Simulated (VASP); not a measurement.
CsCl (CsCl type): the lattice constant a from VASP (plane waves, PAW) at several levels of theory. Static lattice.

```csv
level,lattice constant a (Å)
LDA,3.978
PBE,4.211
PBEsol,4.075
PBE-D4,4.157
rev-vdW-DF2,4.102
revTPSS,4.155
SCAN,4.126
r2SCAN,4.145
r2SCAN+rVV10,4.093
HSE06,4.178
```

The cell of the LDA run:

```xyz
2
Lattice="3.9775 0.0000 0.0000 0.0000 3.9775 0.0000 0.0000 0.0000 3.9775" Properties=species:S:1:pos:R:3 pbc="T T T"
Cs     0.0000     0.0000     0.0000
Cl     1.9887     1.9887     1.9887
```

Only levels that ran to the end are used. Left out are those held back, those with too coarse a band path, GW runs whose mesh misses a band edge, hybrids' fits of cells that aren't cubic and levels without matching references; a question may draw on a part of the rest.

The compound is CsCl in the CsCl type structure.
